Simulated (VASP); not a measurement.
Write the native input for VASP 6.6.1 that does the following.

```yaml
Task: relaxation of cell and atoms
Functional: PBE
Potentials_or_basis: VASP PAW PBE potentials, release 64 (Al, Nb_sv, N)
Cutoff: 600 eV
k_mesh: 3 × 3 × 3
Occupations: gaussian, width 0.15 eV
Spin: no spin polarisation
Dipole_correction: no
Further_INCAR_settings: ALGO = Normal; EDIFF = 1e-07; IBRION = 2; EDIFFG = -0.08; NSW = 36; ISIF = 3
```

The structure of NbAl2N3 lies in POSCAR:

```
NbAl2N3
1.0
    4.8517563100      0.0000000000      0.0000000000
   -2.4258781600      4.2017442200      0.0000000000
    0.0000000000      0.0000000000      4.7438195800
Al Nb N
2 1 3
Direct
    0.3333333300      0.6666666700      0.0000000000
    0.6666666700      0.3333333300      0.0000000000
    0.0000000000      0.0000000000      0.5000000000
    0.5000000000      0.0000000000      0.0000000000
    0.0000000000      0.5000000000      0.0000000000
    0.5000000000      0.5000000000      0.0000000000
```

The cell was generated, and may not be a known phase.

These files were run (other wordings do the same):

INCAR

```
SYSTEM = NbAl2N3
ALGO     = Normal         ! electronic algorithm
EDIFF    = 1E-7           ! SCF threshold, eV
EDIFFG   = -0.08          ! ionic threshold
ENCUT    = 600            ! plane-wave cutoff, eV
GGA      = PE             ! functional
GGA_COMPAT= .False.      
IBRION   = 2              ! ionic algorithm
ISIF     = 3              ! what is computed and relaxed
ISMEAR   = 0              ! smearing method
LASPH    = .True.         ! aspherical terms in the spheres
LCHARG   = .False.        ! write CHGCAR
LREAL    = .False.        ! projectors in reciprocal space
LWAVE    = .False.        ! write WAVECAR
NELM     = 120            ! most SCF steps
NELMIN   = 4            
NSW      = 36             ! ionic steps
PREC     = Accurate       ! precision mode
SIGMA    = 0.15           ! smearing width, eV
```

KPOINTS

```
k-points
0
Gamma
  3 3 3
  0 0 0
```

Potentials or basis: VASP PAW PBE potentials, release 64 (Al, Nb_sv, N).

The run is started by

```console
$ cat potpaw_PBE.64/Al/POTCAR potpaw_PBE.64/Nb_sv/POTCAR potpaw_PBE.64/N/POTCAR > POTCAR
$ mpirun -np 1 vasp_std > vasp.out
```

It gave:

| Item | Value |
| --- | --- |
| Relaxed volume | 13.42 Å³/atom |
| Relaxed cell | a = 6.128 Å, b = 6.128 Å, c = 2.476 Å, α = 90.00°, β = 90.00°, γ = 120.00° |
| Space group after relaxing (to 0.1 Å) | P6/mmm (No. 191) |
| Pressure after relaxing | -0.4 GPa |
| Band gap on the k mesh | zero (bands 17 and 18 overlap by 1.07 eV) |

Caveat: the k points lie up to 0.85 Å⁻¹ apart in the final cell, too coarse for converged energies and pressures of a metal; the volume moved by over 15 % at a fixed basis, so the end points are rough; the highest band is partly filled, so the run has too few bands.

Run time: 10 min on 1 thread of Intel(R) Xeon(R) Processor (Emerald Rapids) (shared host), peak memory 0.27 GiB.
